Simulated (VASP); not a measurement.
Calculation: PBE GGA, VASP's PBE PAW potentials (set 64) (plane waves; VASP 6.6.1).

The input files of a VASP run:

**KPOINTS**
```
kpoints
0
gamma
15 15 15
0 0 0
```

**INCAR**
```
SYSTEM  =  W
PREC  =  Accurate; ENCUT  =  400; LREAL  =  .FALSE.
LASPH  =  .TRUE.
EDIFF  =  1E-6; NELM  =  100; ALGO  =  Normal
LMAXMIX  =  6
ISMEAR  =  -1; SIGMA  =  0.1
GGA  =  PE
ISIF  =  2
LWAVE  =  .FALSE.; LCHARG  =  .FALSE.
```

File POSCAR:
```
W
1.0
 -1.6217680000   1.5768580000   1.5753390000
  1.6217680000  -1.5768580000   1.5753390000
  1.6217680000   1.5768580000  -1.5753390000
W
1
Direct
  0.0000000000   0.0000000000   0.0000000000
```

POTCAR, in this order: W_sv (PBE.64 set). Program: vasp_std.

Output of the run:

OUTCAR:
```
 ion  position               nearest neighbor table
   1  0.000  0.000  0.000-
  LATTYP: Found a body centered orthorhombic cell.
 ALAT       =     3.1506780000
 B/A-ratio  =     1.0009642369
 C/A-ratio  =     1.0294723866
 Subroutine PRICEL returns:
 Original cell was already a primitive cell.
 Subroutine GETGRP returns: Found  8 space group operations
The static configuration has the point symmetry D_2h.
The dynamic configuration has the point symmetry D_2h.
 Subroutine INISYM returns: Found  8 space group operations
 Subroutine IBZKPT returns following result:
 Found    512 irreducible k-points:

 Following reciprocal coordinates:
            Coordinates               Weight
  0.000000  0.000000  0.000000      1.000000
  0.066667  0.000000 -0.000000      4.000000
  0.133333  0.000000 -0.000000      4.000000
  0.200000 -0.000000  0.000000      4.000000
  0.266667  0.000000 -0.000000      4.000000
  0.333333  0.000000  0.000000      4.000000
  0.400000 -0.000000  0.000000      4.000000
  0.466667 -0.000000  0.000000      4.000000
  0.000000  0.066667  0.000000      4.000000
  0.066667  0.066667  0.000000      8.000000
  0.133333  0.066667  0.000000      8.000000
  0.200000  0.066667  0.000000      8.000000
  0.266667  0.066667 -0.000000      8.000000
  0.333333  0.066667 -0.000000      8.000000
  0.400000  0.066667  0.000000      8.000000
  0.466667  0.066667  0.000000      8.000000
 -0.466667  0.066667 -0.000000      8.000000
 -0.400000  0.066667 -0.000000      8.000000
 -0.333333  0.066667  0.000000      8.000000
 -0.266667  0.066667  0.000000      8.000000
 -0.200000  0.066667 -0.000000      8.000000
 -0.133333  0.066667  0.000000      8.000000
 -0.066667  0.066667  0.000000      4.000000
...
```

**OSZICAR**
```
       N       E                     dE             d eps       ncg     rms          rms(c)
DAV:   1     0.643549000395E+02    0.64355E+02   -0.68247E+03 11382   0.122E+03
DAV:   2    -0.122676725574E+02   -0.76623E+02   -0.73920E+02 12122   0.294E+02
DAV:   3    -0.135756229151E+02   -0.13080E+01   -0.12962E+01 12854   0.390E+01
DAV:   4    -0.135823680077E+02   -0.67451E-02   -0.67443E-02 12187   0.301E+00
DAV:   5    -0.135824210263E+02   -0.53019E-04   -0.53019E-04 12644   0.270E-01    0.203E+01
DAV:   6    -0.130849460375E+02    0.49747E+00   -0.59344E-01 12113   0.102E+01    0.800E+00
DAV:   7    -0.129558302191E+02    0.12912E+00   -0.30986E-01 12644   0.694E+00    0.657E-01
DAV:   8    -0.129515314567E+02    0.42988E-02   -0.35907E-03 11692   0.886E-01    0.796E-02
DAV:   9    -0.129515306053E+02    0.85143E-06   -0.93943E-05 13010   0.122E-01    0.497E-02
DAV:  10    -0.129515274904E+02    0.31148E-05   -0.13124E-05 12215   0.526E-02    0.107E-02
DAV:  11    -0.129515281019E+02   -0.61150E-06   -0.18186E-07  6556   0.515E-03
   1 F= -.12951528E+02 E0= -.12943874E+02  d E =-.153075E-01
```

File OUTCAR:
```
------------------------ aborting loop because EDIFF is reached ----------------------------------------
  FORCE on cell =-STRESS in cart. coord.  units (eV):
  Direction    XX          YY          ZZ          XY          YZ          ZX
  --------------------------------------------------------------------------------------
  Total       -0.4624602      0.3766555      0.4077047      0.0000000     -0.0000000      0.0000000
  in kB      -45.9800672     37.4489475     40.5360077      0.0000000     -0.0000000      0.0000000
  external PRESSURE =      10.6682960 kB  Pullay stress =       0.0000000 kB
  volume of cell :       16.11
      direct lattice vectors                 reciprocal lattice vectors
    -1.621768000  1.576858000  1.575339000     0.000000000  0.317086256  0.317392003
     1.621768000 -1.576858000  1.575339000     0.308305504  0.000000000  0.317392003
     1.621768000  1.576858000 -1.575339000     0.308305504  0.317086256  0.000000000
 POSITION                                       TOTAL-FORCE (eV/Angst)
 -----------------------------------------------------------------------------------
      0.00000      0.00000      0.00000         0.000000      0.000000      0.000000
 -----------------------------------------------------------------------------------
    total drift:                                0.000000     -0.000000      0.000000
  FREE ENERGIE OF THE ION-ELECTRON SYSTEM (eV)
  ---------------------------------------------------
  free  energy   TOTEN  =       -12.9515281019 eV

  energy  without entropy=      -12.9362205733  energy(sigma->0) =      -12.94387434
```
(Selected blocks of OUTCAR.)

The compound is W in the bcc structure. The cell was not relaxed at this level, and it is strained from cubic to body-centred orthorhombic (Immm), which gives the unequal stresses. The run is one of a series of settings (ISMEAR = -1 against the base run), some of them coarse on purpose.
